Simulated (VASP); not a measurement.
Calculation: PBE GGA, VASP's PBE PAW potentials (set 64) (plane waves; VASP).

A VASP calculation is set up with these files.

### POSCAR
```
Cd31Te31
1.0
 13.2498873621   0.0000000000   0.0000000000
  0.0000000000  13.2498873621   0.0000000000
  0.0000000000   0.0000000000  13.2498873621
Cd Te
31 31
Direct
  0.5005910477   0.9989619480   0.9989948875
  0.7476404285   0.2525691477   0.9942955767
  0.7474857767   0.9938324227   0.2526177810
  0.0008194160   0.9991525879   0.9991443643
  0.2488321821   0.2513399657   0.9989578195
  0.5002427511   0.4997693359   0.9950876010
  0.7487969859   0.7510122685   0.9990689956
  0.2488707332   0.9989559507   0.2514034654
  0.4669925864   0.2226447856   0.2227764199
  0.7773941043   0.5330218596   0.2228745740
  0.5004005168   0.9950881008   0.4998454378
  0.7774340532   0.2227396710   0.5330681319
  0.7487337012   0.9989070908   0.7511168138
  0.0008149045   0.4993258141   0.9987451362
  0.2505247592   0.7493302327   0.9997323368
  0.0063175079   0.2524475662   0.2525505795
  0.2522574946   0.5136366929   0.2584279613
  0.4863063254   0.7477251835   0.2584481591
  0.0009004184   0.9987181115   0.4993013490
  0.2523983946   0.2584764311   0.5137704050
  0.7412273479   0.7475781433   0.5136964862
  0.2506192953   0.9995908521   0.7492662245
  0.4864457570   0.2584257804   0.7479078490
  0.7412633956   0.5136545010   0.7476230989
  0.0008835950   0.7510909520   0.2512493276
  0.0051865350   0.4997637321   0.4998909669
  0.2559577806   0.7440396249   0.4936411439
  0.0009353774   0.2512242742   0.7510640255
  0.2559805392   0.4935845303   0.7440986263
  0.5063633640   0.7439792948   0.7440295877
  0.0005826281   0.7492117427   0.7492480718
  0.6277337291   0.1248100218   0.1249391531
  0.8752993503   0.3722215659   0.1251341486
  0.8751740534   0.1249925141   0.3721941876
  0.1249368005   0.1250446749   0.1250591649
  0.3705847807   0.3817089487   0.1249044134
  0.6185228720   0.6293046411   0.1250006262
  0.8750267884   0.8750923363   0.1249911346
  0.3707215513   0.1248773882   0.3817089753
  0.8751431945   0.6292460980   0.3818022029
  0.6184588257   0.1248469601   0.6293091757
  0.8750778188   0.3816120126   0.6291975188
  0.8749721803   0.1249997439   0.8751309062
  0.1237904878   0.6256793972   0.1251556186
  0.3742313370   0.8760729243   0.1251962328
  0.1293373829   0.3757972204   0.3759264816
  0.3861903233   0.6137685734   0.3869102287
  0.6243530273   0.8709488008   0.3756757275
  0.1237364871   0.1251216307   0.6256784019
  0.3860289167   0.3868086063   0.6138521926
  0.6126854803   0.6138860504   0.6139487625
  0.8747987850   0.8758617990   0.6257125638
  0.3742923739   0.1251474667   0.8759974294
  0.6242520369   0.3757031342   0.8709617247
  0.8748368128   0.6256779906   0.8758724849
  0.1259165098   0.8740189460   0.3761807042
  0.1272885595   0.6255468220   0.6255598980
  0.3743845936   0.8731215727   0.6254468775
  0.1259207075   0.3760496069   0.8740321554
  0.3744526010   0.6254179574   0.8732220810
  0.6238549789   0.8741064605   0.8741107463
  0.1250479506   0.8749645406   0.8749548778
```

KPOINTS:
```
Automatic mesh
0
G
1 1 1
0 0 0
```

### INCAR
```
SYSTEM = Cd31Te31
PREC = Normal
ENCUT = 400
EDIFF = 1E-5
NELM = 100
ALGO = Fast
LREAL = Auto
LASPH = .TRUE.
ISMEAR = 0
SIGMA = 0.05
GGA = PE
LMAXMIX = 4
LWAVE = .FALSE.
LCHARG = .FALSE.
NELMIN = 4
ISYM = 0
IBRION = 2
ISIF = 2
NSW = 120
EDIFFG = -0.03
```

POTCAR, in this order: Cd Te (PBE.64 set). Program: vasp_gam.

The run wrote:

**OUTCAR**
```
 ion  position               nearest neighbor table
   1  0.501  0.999  0.999-  61 2.85  45 2.87  53 2.87  32 2.90
   2  0.748  0.253  0.994-  54 2.83  43 2.86  33 2.89  32 2.90
   3  0.747  0.994  0.253-  48 2.82  38 2.86  32 2.90  34 2.90
   4  0.001  0.999  0.999-  62 2.85  38 2.87  43 2.87  35 2.88
   5  0.249  0.251  0.999-  59 2.85  53 2.87  35 2.88  36 2.89
   6  0.500  0.500  0.995-  54 2.85  60 2.86  36 2.89  37 2.89
   7  0.749  0.751  0.999-  61 2.85  55 2.87  38 2.88  37 2.89
   8  0.249  0.999  0.251-  56 2.85  45 2.86  35 2.88  39 2.89
   9  0.467  0.223  0.223-  39 2.78  36 2.78  32 2.81
  10  0.777  0.533  0.223-  40 2.78  37 2.78  33 2.81
  11  0.500  0.995  0.500-  48 2.85  58 2.86  41 2.89  39 2.89
  12  0.777  0.223  0.533-  42 2.78  41 2.78  34 2.81
  13  0.749  0.999  0.751-  61 2.85  52 2.87  43 2.88  41 2.89
  14  0.001  0.499  0.999-  59 2.85  55 2.87  44 2.87  33 2.90
  15  0.251  0.749  1.000-  60 2.86  44 2.88  62 2.88  45 2.88
  16  0.006  0.252  0.253-  46 2.83  35 2.86  33 2.90  34 2.90
  17  0.252  0.514  0.258-  47 2.79  44 2.87  46 2.90  36 2.94
  18  0.486  0.748  0.258-  47 2.79  45 2.87  48 2.90  37 2.94
  19  0.001  0.999  0.499-  56 2.85  52 2.87  49 2.87  34 2.90
  20  0.252  0.258  0.514-  50 2.79  49 2.87  46 2.90  39 2.94
  21  0.741  0.748  0.514-  51 2.79  52 2.87  48 2.90  40 2.94
  22  0.251  1.000  0.749-  58 2.86  62 2.88  53 2.88  49 2.88
  23  0.486  0.258  0.748-  50 2.80  53 2.86  54 2.90  41 2.94
  24  0.741  0.514  0.748-  51 2.79  55 2.87  54 2.90  42 2.94
  25  0.001  0.751  0.251-  56 2.85  44 2.86  38 2.88  40 2.89
  26  0.005  0.500  0.500-  46 2.85  57 2.86  42 2.89  40 2.89
  27  0.256  0.744  0.494-  47 2.82  56 2.89  57 2.90  58 2.90
  28  0.001  0.251  0.751-  59 2.85  49 2.86  43 2.88  42 2.89
  29  0.256  0.494  0.744-  50 2.82  59 2.89  57 2.90  60 2.91
  30  0.506  0.744  0.744-  51 2.82  61 2.89  60 2.91  58 2.91
  31  0.001  0.749  0.749-  57 2.86  55 2.88  62 2.88  52 2.88
  32  0.628  0.125  0.125-   9 2.81   2 2.90   3 2.90   1 2.90
  33  0.875  0.372  0.125-  10 2.81   2 2.89  16 2.90  14 2.90
  34  0.875  0.125  0.372-  12 2.81  16 2.90   3 2.90  19 2.90
  35  0.125  0.125  0.125-  16 2.86   4 2.88   5 2.88   8 2.88
  36  0.371  0.382  0.125-   9 2.78   6 2.89   5 2.89  17 2.94
  37  0.619  0.629  0.125-  10 2.78   7 2.89   6 2.89  18 2.94
  38  0.875  0.875  0.125-   3 2.86   4 2.87  25 2.88   7 2.88
  39  0.371  0.125  0.382-   9 2.78  11 2.89   8 2.89  20 2.94
...
```

### OSZICAR
```
       N       E                     dE             d eps       ncg     rms          rms(c)
DAV:   1     0.434557039255E+04    0.43456E+04   -0.23902E+05   688   0.125E+03
DAV:   2     0.190173421807E+03   -0.41554E+04   -0.39906E+04   752   0.347E+02
DAV:   3    -0.145304004337E+03   -0.33548E+03   -0.33172E+03   752   0.959E+01
DAV:   4    -0.153860232713E+03   -0.85562E+01   -0.85187E+01   760   0.134E+01
DAV:   5    -0.154055880259E+03   -0.19565E+00   -0.19551E+00   792   0.203E+00    0.282E+01
RMM:   6    -0.146189279023E+03    0.78666E+01   -0.17834E+01   672   0.651E+00    0.227E+01
RMM:   7    -0.145659088744E+03    0.53019E+00   -0.87699E+00   672   0.304E+00    0.677E+00
RMM:   8    -0.145622979968E+03    0.36109E-01   -0.54594E-01   672   0.125E+00    0.239E+00
RMM:   9    -0.145617504318E+03    0.54757E-02   -0.10201E-01   672   0.444E-01    0.105E+00
RMM:  10    -0.145618964802E+03   -0.14605E-02   -0.16678E-02   698   0.197E-01    0.292E-01
RMM:  11    -0.145620635534E+03   -0.16707E-02   -0.38330E-03   680   0.834E-02    0.137E-01
RMM:  12    -0.145620829673E+03   -0.19414E-03   -0.86772E-04   675   0.499E-02    0.805E-02
RMM:  13    -0.145620893309E+03   -0.63635E-04   -0.37148E-04   620   0.249E-02    0.408E-02
RMM:  14    -0.145620858941E+03    0.34367E-04   -0.85501E-05   519   0.132E-02    0.940E-03
RMM:  15    -0.145620859917E+03   -0.97584E-06   -0.25819E-05   462   0.770E-03
   1 F= -.14562086E+03 E0= -.14562086E+03  d E =-.145621E+03
       N       E                     dE             d eps       ncg     rms          rms(c)
DAV:   1    -0.145622653723E+03   -0.17948E-02   -0.64243E-01   712   0.128E+00    0.195E-01
RMM:   2    -0.145623124747E+03   -0.47102E-03   -0.56643E-03   672   0.128E-01    0.416E-02
RMM:   3    -0.145623195890E+03   -0.71143E-04   -0.79153E-04   672   0.493E-02    0.335E-02
RMM:   4    -0.145623199924E+03   -0.40347E-05   -0.12324E-04   664   0.193E-02    0.228E-02
RMM:   5    -0.145623201432E+03   -0.15080E-05   -0.37232E-05   489   0.996E-03
   2 F= -.14562320E+03 E0= -.14562320E+03  d E =-.234152E-02
       N       E                     dE             d eps       ncg     rms          rms(c)
DAV:   1    -0.145623945910E+03   -0.74599E-03   -0.62392E-01   696   0.126E+00    0.188E-01
RMM:   2    -0.145624396925E+03   -0.45101E-03   -0.54443E-03   672   0.126E-01    0.395E-02
RMM:   3    -0.145624466696E+03   -0.69771E-04   -0.77026E-04   672   0.489E-02    0.350E-02
RMM:   4    -0.145624470572E+03   -0.38757E-05   -0.11912E-04   661   0.192E-02    0.237E-02
RMM:   5    -0.145624472211E+03   -0.16391E-05   -0.37233E-05   489   0.100E-02
   3 F= -.14562447E+03 E0= -.14562447E+03  d E =-.361229E-02
       N       E                     dE             d eps       ncg     rms          rms(c)
DAV:   1    -0.145621896472E+03    0.25741E-02   -0.24944E+00   704   0.252E+00    0.380E-01
RMM:   2    -0.145623686233E+03   -0.17898E-02   -0.21655E-02   672   0.252E-01    0.795E-02
RMM:   3    -0.145623960819E+03   -0.27459E-03   -0.30529E-03   672   0.975E-02    0.681E-02
RMM:   4    -0.145623975200E+03   -0.14381E-04   -0.46882E-04   673   0.382E-02    0.464E-02
RMM:   5    -0.145623980700E+03   -0.55004E-05   -0.14576E-04   647   0.198E-02    0.905E-03
RMM:   6    -0.145623983196E+03   -0.24958E-05   -0.35023E-05   458   0.820E-03
   4 F= -.14562398E+03 E0= -.14562398E+03  d E =-.312328E-02
       N       E                     dE             d eps       ncg     rms          rms(c)
DAV:   1    -0.145623859245E+03    0.12146E-03   -0.10720E+00   688   0.165E+00    0.254E-01
RMM:   2    -0.145624617225E+03   -0.75798E-03   -0.92471E-03   672   0.165E-01    0.538E-02
RMM:   3    -0.145624732170E+03   -0.11494E-03   -0.13032E-03   672   0.638E-02    0.413E-02
RMM:   4    -0.145624737514E+03   -0.53440E-05   -0.19848E-04   673   0.249E-02    0.287E-02
RMM:   5    -0.145624738831E+03   -0.13166E-05   -0.60870E-05   539   0.127E-02
   5 F= -.14562474E+03 E0= -.14562474E+03  d E =-.387891E-02
       N       E                     dE             d eps       ncg     rms          rms(c)
DAV:   1    -0.145624719583E+03    0.17931E-04   -0.15458E-02   704   0.198E-01    0.343E-02
RMM:   2    -0.145624729742E+03   -0.10159E-04   -0.12378E-04   669   0.193E-02    0.820E-03
RMM:   3    -0.145624731134E+03   -0.13928E-05   -0.16750E-05   378   0.724E-03    0.376E-03
RMM:   4    -0.145624731174E+03   -0.39763E-07   -0.23498E-06   350   0.253E-03
   6 F= -.14562473E+03 E0= -.14562473E+03  d E =-.387126E-02
       N       E                     dE             d eps       ncg     rms          rms(c)
DAV:   1    -0.145624735311E+03   -0.41767E-05   -0.51092E-03   704   0.114E-01    0.176E-02
RMM:   2    -0.145624738959E+03   -0.36479E-05   -0.44240E-05   469   0.114E-02    0.347E-03
RMM:   3    -0.145624739431E+03   -0.47169E-06   -0.59347E-06   351   0.422E-03    0.290E-03
RMM:   4    -0.145624739405E+03    0.25961E-07   -0.59245E-07   193   0.158E-03
   7 F= -.14562474E+03 E0= -.14562474E+03  d E =-.387949E-02
```

**OUTCAR**
```
------------------------ aborting loop because EDIFF is reached ----------------------------------------
  FORCE on cell =-STRESS in cart. coord.  units (eV):
  Direction    XX          YY          ZZ          XY          YZ          ZX
  --------------------------------------------------------------------------------------
  Total       -2.1176847     -2.1406471     -2.1253221      0.4979397     -0.5390730      0.5229284
  in kB       -1.4585970     -1.4744129     -1.4638574      0.3429658     -0.3712971      0.3601772
  external PRESSURE =      -1.4656224 kB  Pullay stress =       0.0000000 kB
  volume of cell :     2326.14
      direct lattice vectors                 reciprocal lattice vectors
    13.249887362  0.000000000  0.000000000     0.075472340  0.000000000  0.000000000
     0.000000000 13.249887362  0.000000000     0.000000000  0.075472340  0.000000000
     0.000000000  0.000000000 13.249887362     0.000000000  0.000000000  0.075472340
  FREE ENERGIE OF THE ION-ELECTRON SYSTEM (eV)
  ---------------------------------------------------
  free  energy   TOTEN  =      -145.6247394048 eV

  energy  without entropy=     -145.6247394048  energy(sigma->0) =     -145.62473940

 reached required accuracy - stopping structural energy minimisation
```
(Selected blocks of OUTCAR.)

CONTCAR:
```
Cd31Te31
   1.00000000000000
    13.2498873621000008    0.0000000000000000    0.0000000000000000
     0.0000000000000000   13.2498873621000008    0.0000000000000000
     0.0000000000000000    0.0000000000000000   13.2498873621000008
  Cd              Te
    31    31
Direct
     0.5006008684059586    0.9989356298776864    0.9989607944056009
     0.7475216909059141    0.2526203653734106    0.9943260917109873
     0.7475723973488078    0.9940788051483203    0.2525648927895365
     0.0007154669981319    0.9993019085947925    0.9992670170704925
     0.2488882421093825    0.2513540600067843    0.9991953648161142
     0.5003911681631379    0.4996479523574302    0.9949424468242009
     0.7487114335301364    0.7510792796731145    0.9991513792057244
     0.2488936046211553    0.9992050040756207    0.2514674989726753
     0.4672800137992247    0.2225093158537934    0.2224740357660933
     0.7776368761687866    0.5326901277737200    0.2225998241947740
     0.5003910903577716    0.9948437082830817    0.4996329312878726
     0.7776192465521861    0.2223810601078633    0.5327027633882399
     0.7486888031179230    0.9991168055484820    0.7510974024640947
     0.0008939250499162    0.4992851836376462    0.9988228345839977
     0.2504263031994231    0.7494793414339873    0.9995380488920272
     0.0061868196914065    0.2525330301703887    0.2527099936051453
     0.2521721080499562    0.5135986671737200    0.2586514415883905
     0.4864100397944873    0.7478059651925362    0.2587193467359677
     0.0008901627197478    0.9988120645239921    0.4993097869260381
     0.2521922926961974    0.2585604213687477    0.5136263041992757
     0.7411413234239761    0.7476640883377881    0.5135242757811744
     0.2504200129166330    0.9994388491674365    0.7494028182931174
     0.4865098818487290    0.2586666960446344    0.7479047784060007
     0.7411524907036408    0.5134632690806847    0.7477085513669688
     0.0007709449375984    0.7510873786150279    0.2513431349614628
     0.0053358425525104    0.4996106381551048    0.4997034457446975
     0.2563077119747534    0.7437697950257046    0.4937043029618022
     0.0007786010557679    0.2513050810855540    0.7511044685451966
     0.2563131542936448    0.4937006493812495    0.7438442760696721
     0.5061093397784455    0.7438392420520676    0.7438751293978756
     0.0007136068026299    0.7494003432498658    0.7493950300604137
     0.6272863790156363    0.1248083833302790    0.1249736557045190
     0.8752423158754989    0.3727094282214847    0.1250940418419668
     0.8751640039182448    0.1249665495094097    0.3726794906550801
     0.1249916196364279    0.1251651201967655    0.1252039862328330
     0.3704359931395813    0.3814543224640696    0.1245923776330384
     0.6186104327789225    0.6294989140806971    0.1246295248976401
     0.8747812001932933    0.8750884872891819    0.1252188877308422
     0.3704948061993997    0.1245309844676651    0.3815629462819297
     0.8754755787363826    0.6295083269651583    0.3816966384384058
     0.6186346107013003    0.1245741165873251    0.6295786928822471
     0.8754445504801756    0.3816104327424276    0.6295277825986322
     0.8747353815339968    0.1252355128222029    0.8751212739979717
     0.1235915135596473    0.6255447422879524    0.1250422721784264
     0.3743149141243298    0.8761853243420167    0.1250845136290544
     0.1292029604924954    0.3759468906763338    0.3760285546301348
     0.3862601794092107    0.6137616012725708    0.3867525826034141
     0.6241165768049903    0.8709677265257449    0.3758770853780886
     0.1236093326171230    0.1249832986813356    0.6255334696563331
     0.3863081031852390    0.3866485931095529    0.6139346760510997
     0.6128356548348548    0.6136695796291386    0.6137448650752494
     0.8749043329555315    0.8759906299950490    0.6256584328987846
     0.3743127436870121    0.1250195190064021    0.8761966482564119
     0.6242191146212893    0.3758144285334480    0.8711542672269571
     0.8749022549409863    0.6256112963180038    0.8760109778369858
     0.1259175427022584    0.8739539223515005    0.3763023057125075
     0.1269730968882853    0.6254542095348666    0.6255055107677501
     0.3745204437630411    0.8733241192522314    0.6254354239190333
     0.1258787546369384    0.3762158906733948    0.8740145365691337
     0.3744707618392941    0.6254892896494142    0.8734252800369295
     0.6237137782484660    0.8740049882303268    0.8741137544707115
     0.1252666046121728    0.8747336452837955    0.8747451332922650
```

The supercell is sampled at Γ alone, which is coarse: total energies, pressure and levels can be off, energies of defects by several tenths of an eV.

The cell is a supercell with a defect, built from CdTe (zinc blende): vac_Cd-vac_Te. The run is not spin-polarised, so no state with unpaired spins was tried.
